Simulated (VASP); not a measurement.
# Cd5Re3 (I4/mmm) in VASP: single point with r2SCAN

Aim: the single point of Cd5Re3 with r2SCAN.

Program: VASP 6.6.1. These are calculated values, not measurements. Logs are shortened: lines on timing, memory, paths and dates and some standing lists are left out, and cuts for length are marked.

## (1) The cell of the first run

Symmetry: I4/mmm, No. 139, tetragonal system. The conventional cell has a = 5.571 Å, b = 5.571 Å, c = 8.993 Å, α = 90.00°, β = 90.00°, γ = 90.00°. Within 3.7 Å of Cd (site symmetry 4/mmm) lie 4 Re at 2.79 Å and 8 Cd at 2.99 Å. Within 3.7 Å of Cd (site symmetry 2/m) lie 6 Cd at 2.79 to 2.99 Å and 6 Re at 2.99 Å. Re (site symmetry mmm) has 10 Cd at 2.79 to 2.99 Å and 2 Re at 2.79 Å within 3.7 Å. Within 3.7 Å of Re (site symmetry 4/mmm) lie 4 Re at 2.79 Å and 8 Cd at 2.99 Å.

## (2) Single point, r2SCAN

Contents of POSCAR:

```
Cd5Re3
1.0
    0.0000000000      3.9389626321      3.9389626321
    4.4962643763      0.0000000000      3.9389626321
    4.4962643763      3.9389626321      0.0000000000
Cd Re
5 3
Direct
    0.0000000000      0.0000000000      0.0000000000
    0.0000000000      0.0000000000      0.5000000000
    0.0000000000      0.5000000000      0.0000000000
    0.5000000000      0.0000000000      0.5000000000
    0.5000000000      0.5000000000      0.0000000000
    0.0000000000      0.5000000000      0.5000000000
    0.5000000000      0.0000000000      0.0000000000
    0.5000000000      0.5000000000      0.5000000000
```

Contents of INCAR.step1:

```
PREC = Accurate
ENCUT = 660
ISMEAR = 0
SIGMA = 0.1
LREAL = F
LASPH = T
NELM = 120
NBANDS = 50
GGA = PE
ALGO = Normal
EDIFF = 1E-5
LWAVE = T
LCHARG = F
GGA_COMPAT = F
```

Contents of INCAR.step2:

```
PREC = Accurate
ENCUT = 660
EDIFF = 1E-6
ISMEAR = 0
SIGMA = 0.1
LREAL = F
LASPH = T
NELM = 120
ALGO = Normal
ISIF = 2
LWAVE = F
LCHARG = F
METAGGA = R2SCAN
LMIXTAU = T
NBANDS = 50
ISTART = 1
GGA_COMPAT = F
```

Contents of KPOINTS:

```
regular mesh
0
Gamma
  5 5 5
```

Potentials or basis: VASP PAW PBE potentials, release 64 (Cd, Re).

Started as:

```sh
$ cat potpaw_PBE.64/Cd/POTCAR potpaw_PBE.64/Re/POTCAR > POTCAR
$ cp INCAR.step1 INCAR
$ mpirun -np 1 vasp_std > vasp.out
$ cp INCAR.step2 INCAR
$ mpirun -np 1 vasp_std > vasp.out
```

OUTCAR:

```text
PREC = Accurate
   ENCUT = 660
   EDIFF = 1E-6
   ISMEAR = 0
   LREAL = F
   LASPH = T
   NELM = 120
   ISIF = 2
   METAGGA = R2SCAN
   ISTART = 1

 ion  position               nearest neighbor table
   1  0.000  0.000  0.000-   7 2.79   6 2.79   6 2.79   7 2.79   4 2.99   3 2.99   3 2.99   5 2.99
                             2 2.99   4 2.99   5 2.99   2 2.99
   2  0.000  0.000  0.500-   4 2.79   3 2.79   3 2.79   4 2.79   1 2.99   7 2.99   6 2.99   6 2.99
                             8 2.99   1 2.99   7 2.99   8 2.99
   3  0.000  0.500  0.000-   5 2.79   2 2.79   2 2.79   5 2.79   6 2.99   8 2.99   1 2.99   6 2.99
                             7 2.99   1 2.99   7 2.99   8 2.99
   4  0.500  0.000  0.500-   2 2.79   5 2.79   5 2.79   2 2.79   7 2.99   7 2.99   8 2.99   6 2.99
                             8 2.99   1 2.99   1 2.99   6 2.99
   5  0.500  0.500  0.000-   3 2.79   4 2.79   4 2.79   3 2.79   6 2.99   8 2.99   1 2.99   8 2.99
                             7 2.99   1 2.99   7 2.99   6 2.99
   6  0.000  0.500  0.500-   8 2.79   1 2.79   1 2.79   8 2.79   3 2.99   5 2.99   2 2.99   2 2.99
                             4 2.99   4 2.99   5 2.99   3 2.99
   7  0.500  0.000  0.000-   1 2.79   8 2.79   8 2.79   1 2.79   4 2.99   4 2.99   3 2.99   5 2.99
                             5 2.99   2 2.99   2 2.99   3 2.99
   8  0.500  0.500  0.500-   6 2.79   7 2.79   7 2.79   6 2.79   5 2.99   5 2.99   2 2.99   4 2.99
                             4 2.99   2 2.99   3 2.99   3 2.99

  LATTYP: Found a body centered tetragonal cell.
 ALAT       =     5.5705343760
 C/A-ratio  =     1.6143027124

  Lattice vectors:

 A1 = (   4.4962643763,   0.0000000000,   3.9389626321)
 A2 = (   4.4962643763,   0.0000000000,  -3.9389626321)
 A3 = (  -4.4962643763,   3.9389626321,   0.0000000000)

Analysis of symmetry for initial positions (statically):
=====================================================================
 Subroutine PRICEL returns:
 Original cell was already a primitive cell.

 Routine SETGRP: Setting up the symmetry group for a
 body centered tetragonal supercell.

 Subroutine GETGRP returns: Found 16 space group operations
 (whereof 16 operations were pure point group operations)
 out of a pool of 16 trial point group operations.

The static configuration has the point symmetry D_4h.

Analysis of symmetry for dynamics (positions and initial velocities):
=====================================================================
 Subroutine PRICEL returns:
 Original cell was already a primitive cell.

 Routine SETGRP: Setting up the symmetry group for a
 body centered tetragonal supercell.

 Subroutine GETGRP returns: Found 16 space group operations
 (whereof 16 operations were pure point group operations)
 out of a pool of 16 trial point group operations.

The dynamic configuration has the point symmetry D_4h.

 Subroutine INISYM returns: Found 16 space group operations
 (whereof 16 operations are pure point group operations),
 and found     1 'primitive' translations

----------------------------------------------------------------------------------------

                                     Primitive cell

  volume of cell :     139.5229

  direct lattice vectors                    reciprocal lattice vectors
     0.000000000  3.938962632  3.938962632    -0.111203425  0.126936975  0.126936975
     4.496264376  0.000000000  3.938962632     0.111203425 -0.126936975  0.126936975
     4.496264376  3.938962632  0.000000000     0.111203425  0.126936975 -0.126936975

  length of vectors
     5.570534376  5.977609887  5.977609887     0.211168636  0.211168636  0.211168636

  position of ions in fractional coordinates (direct lattice)
     0.000000000  0.000000000  0.000000000
     0.000000000  0.000000000  0.500000000
     0.000000000  0.500000000  0.000000000
     0.500000000  0.000000000  0.500000000
     0.500000000  0.500000000  0.000000000
     0.000000000  0.500000000  0.500000000
     0.500000000  0.000000000  0.000000000
     0.500000000  0.500000000  0.500000000

  ion indices of the primitive-cell ions
   primitive index   ion index
                 1           1
                 2           2
                 3           3
                 4           4
                 5           5
                 6           6
                 7           7
                 8           8

----------------------------------------------------------------------------------------

 KPOINTS: regular mesh

Automatic generation of k-mesh.
 Grid dimensions read from file:
 generate k-points for:    5    5    5

 Generating k-lattice:

  Cartesian coordinates                     Fractional coordinates (reciprocal lattice)
    -0.022240685  0.025387395  0.025387395     0.200000000  0.000000000  0.000000000
     0.022240685 -0.025387395  0.025387395     0.000000000  0.200000000  0.000000000
     0.022240685  0.025387395 -0.025387395     0.000000000  0.000000000  0.200000000

  Length of vectors
     0.042233727  0.042233727  0.042233727

  Shift w.r.t. Gamma in fractional coordinates (k-lattice)
     0.000000000  0.000000000  0.000000000

 Subroutine IBZKPT returns following result:
 ===========================================

 Found     18 irreducible k-points:

 Following reciprocal coordinates:
            Coordinates               Weight
  0.000000  0.000000  0.000000      1.000000
  0.200000  0.000000  0.000000      8.000000
  0.400000  0.000000  0.000000      8.000000
  0.200000  0.200000  0.000000      4.000000
  0.400000  0.200000  0.000000     16.000000
 -0.400000  0.200000  0.000000     16.000000
[... 10 lines left out ...]
  0.000000  0.400000  0.400000      2.000000
 -0.200000  0.400000  0.400000      4.000000
   k-points           NKPTS =     18   k-points in BZ     NKDIM =     18   number of bands    NBANDS=     50
   number of dos      NEDOS =    301   number of ions     NIONS =      8
   total plane-waves  NPLWV = 120000
   dimension x,y,z NGX =    48 NGY =   50 NGZ =   50
   dimension x,y,z NGXF=    96 NGYF=  100 NGZF=  100
   ions per type =               5   3
   NGX,Y,Z   is equivalent  to a cutoff of  14.33, 13.91, 13.91 a.u.
   NGXF,Y,Z  is equivalent  to a cutoff of  28.65, 27.81, 27.81 a.u.
 SYSTEM =  unknown system
   PREC   = accura    normal or accurate (medium, high low for compatibility)
   ISTART =      1    job   : 0-new  1-cont  2-samecut
   ICHARG =      0    charge: 1-file 2-atom 10-const
   ISPIN  =      1    spin polarized calculation?
   LNONCOLLINEAR =      F non collinear calculations
   LSORBIT =      F    spin-orbit coupling
   LASPH  =      T    aspherical Exc in radial PAW
   ENCUT  =  660.0 eV  48.51 Ry    6.96 a.u.  11.67 12.52 12.52*2*pi/ulx,y,z
   NELM   =    120;   NELMIN=  2; NELMDL=  0     # of ELM steps
   EDIFF  = 0.1E-05   stopping-criterion for ELM
   LREAL  =      F    real-space projection
   EDIFFG = 0.1E-04   stopping-criterion for IOM
   NSW    =      0    number of steps for IOM
   IBRION =     -1    ionic relax: 0-MD 1-quasi-New 2-CG
   NFREE  =      0    steps in history (QN), initial steepest desc. (CG)
   ISIF   =      2    stress and relaxation
   ISYM   =      2    0-nonsym 1-usesym 2-fastsym
   POTIM  = 0.5000    time-step for ionic-motion
   TEBEG  =    0.0;   TEEND  =   0.0 temperature during run
   PSTRESS=    0.0 pullay stress
   NELECT =      81.0000    total number of electrons
   NUPDOWN=      -1.0000    fix difference up-down
   EMIN   =  10.00;   EMAX   =-10.00  energy-range for DOS
   EFERMI =   0.00;   METHOD = LEGACY
   ISMEAR =     0;   SIGMA  =   0.10  broadening in eV -4-tet -1-fermi 0-gaus
   EFERMI_NEDOS =   21; number of points for ismear=-14 and -15
   IALGO  =     38    algorithm
   IMIX   =      4    mixing-type and parameters
     AMIX     =   0.40;   BMIX     =  1.00
     AMIX_MAG =   1.60;   BMIX_MAG =  1.00
  volume/ion in A,a.u.               =      17.44       117.69
  Fermi-wavevector in a.u.,A,eV,Ry     =   1.365698  2.580795 25.376646  1.865131
  Thomas-Fermi vector in A             =   2.491904
   LORBIT       =      0    0 simple, 1 ext, 2 COOP (PROOUT), +10 PAW based schemes
   METAGGA = R2SCAN    functional components
   LHFCALC =     F    Hartree Fock is set to
   AEXX    =    0.0000 exact exchange contribution
   IVDW    =     0    specifies the selected vdW correction
   LEPSILON=     F    determine dielectric tensor
   LRPA    =     F    only Hartree local field effects (RPA)
 non-spin polarized calculation
 Gauss-broadening in eV      SIGMA  =   0.10
  energy-cutoff  :      660.00
  volume of cell :      139.52
 maximum number of plane-waves:      5439
   NGX = 23   NGY = 25   NGZ = 25

 number of electron      80.9999993 magnetization

 Free energy of the ion-electron system (eV)
  ---------------------------------------------------
  ext. energy  EPLUGINS =         0.00000000
  ---------------------------------------------------
  free energy    TOTEN  =      -252.17233328 eV

  energy without entropy =     -252.13737395  energy(sigma->0) =     -252.15485362

 E-fermi :   4.9103     XC(G=0): -13.4282

 val. band max:        4.8736312352   @ k =   0.2000   0.2000   0.0000
 cond. band min:       4.9236454796   @ k =   0.0000   0.0000   0.0000
 fundamental gap:      0.0500142445
 Fermi energy:         4.9103068586

 k-point     1 :       0.0000    0.0000    0.0000
  band No.  band energies     occupation
      1      -5.9104      2.00000
      2      -5.8615      2.00000
      3      -5.5720      2.00000
      4      -5.5720      2.00000
      5      -5.5246      2.00000
      6      -5.5209      2.00000
[... 42 lines left out ...]
     49       8.6761      0.00000
     50       8.6820      0.00000

 k-point     2 :       0.2000    0.0000    0.0000
  band No.  band energies     occupation
      1      -5.8072      2.00000
      2      -5.7525      2.00000
      3      -5.5271      2.00000
      4      -5.4442      2.00000
      5      -5.4260      2.00000
      6      -5.4072      2.00000
[... 42 lines left out ...]
     49       8.8545      0.00000
     50       9.1760      0.00000

 k-point     3 :       0.4000    0.0000    0.0000
  band No.  band energies     occupation
      1      -5.6572      2.00000
      2      -5.5198      2.00000
      3      -5.4275      2.00000
      4      -5.2763      2.00000
      5      -5.2079      2.00000
      6      -5.2000      2.00000
[... 42 lines left out ...]
     49       9.5838      0.00000
     50       9.6250      0.00000

 k-point     4 :       0.2000    0.2000    0.0000
  band No.  band energies     occupation
      1      -5.7230      2.00000
      2      -5.6757      2.00000
      3      -5.4580      2.00000
      4      -5.4374      2.00000
      5      -5.3611      2.00000
      6      -5.3588      2.00000
[... 681 lines left out ...]
 k-point    17 :       0.0000    0.4000    0.4000
  band No.  band energies     occupation
      1      -5.7734      2.00000
      2      -5.6395      2.00000
      3      -5.3349      2.00000
      4      -5.3349      2.00000
      5      -5.2796      2.00000
      6      -5.1754      2.00000
[... 42 lines left out ...]
     49       9.7762      0.00000
     50      10.3410      0.00000

 k-point    18 :      -0.2000    0.4000    0.4000
  band No.  band energies     occupation
      1      -5.6934      2.00000
      2      -5.5111      2.00000
      3      -5.3740      2.00000
      4      -5.1602      2.00000
      5      -5.1545      2.00000
      6      -5.1289      2.00000
[... 42 lines left out ...]
     49       9.3221      0.00000
     50       9.8168      0.00000

------------------------ aborting loop because EDIFF is reached ----------------------------------------

  FORCE on cell =-STRESS in cart. coord.  units (eV):
  Direction    XX          YY          ZZ          XY          YZ          ZX
  --------------------------------------------------------------------------------------
  -------------------------------------------------------------------------------------
  Total        0.7016037      0.7250942      0.7250942      0.0000000      0.0000000      0.0000000
  in kB        8.0566949      8.3264418      8.3264418      0.0000000      0.0000000      0.0000000
  external PRESSURE =       8.2365262 kB  Pullay stress =       0.0000000 kB

 VOLUME and BASIS-vectors are now :
 -----------------------------------------------------------------------------
  energy-cutoff  :      660.00
  volume of cell :      139.52
      direct lattice vectors                 reciprocal lattice vectors
     0.000000000  3.938962632  3.938962632    -0.111203425  0.126936975  0.126936975
     4.496264376  0.000000000  3.938962632     0.111203425 -0.126936975  0.126936975
     4.496264376  3.938962632  0.000000000     0.111203425  0.126936975 -0.126936975

 POSITION                                       TOTAL-FORCE (eV/Angst)
 -----------------------------------------------------------------------------------
      0.00000      0.00000      0.00000        -0.000000      0.000000      0.000000
      2.24813      1.96948      0.00000        -0.000000      0.000000      0.000000
      2.24813      0.00000      1.96948         0.000000      0.000000      0.000000
      2.24813      3.93896      1.96948         0.000000      0.000000      0.000000
      2.24813      1.96948      3.93896        -0.000000      0.000000      0.000000
      4.49626      1.96948      1.96948        -0.000000      0.000000      0.000000
      0.00000      1.96948      1.96948        -0.000000      0.000000      0.000000
      4.49626      3.93896      3.93896        -0.000000     -0.000000     -0.000000
 -----------------------------------------------------------------------------------
    total drift:                               -0.000000     -0.000000     -0.000000

  FREE ENERGIE OF THE ION-ELECTRON SYSTEM (eV)
  ---------------------------------------------------
  free  energy   TOTEN  =      -252.1723332767 eV

  energy  without entropy=     -252.1373739534  energy(sigma->0) =     -252.15485362
```

Wall time 9.9 min (1 thread of Intel Xeon Platinum 8488C (Sapphire Rapids), shared host); peak memory 0.45 GiB.

What came out:

```yaml
Free_energy: -252.1723 eV
Pressure: 0.8 GPa
Band_gap_on_the_k_mesh: zero (an odd number of electrons rules out a gap without spin polarisation)
```

Levels at points of the mesh, in eV from the Fermi level:
```tsv
k point	band 38	band 39	band 40	band 41	band 42	band 43
(0.00, 0.00, 0.00)	-0.53	-0.53	-0.17	0.01	0.28	0.77
```

Caveat: the PAW data sets were made with another functional, which shifts forces and pressure a little; spin-orbit coupling is left out, which moves the levels of the heavy elements.
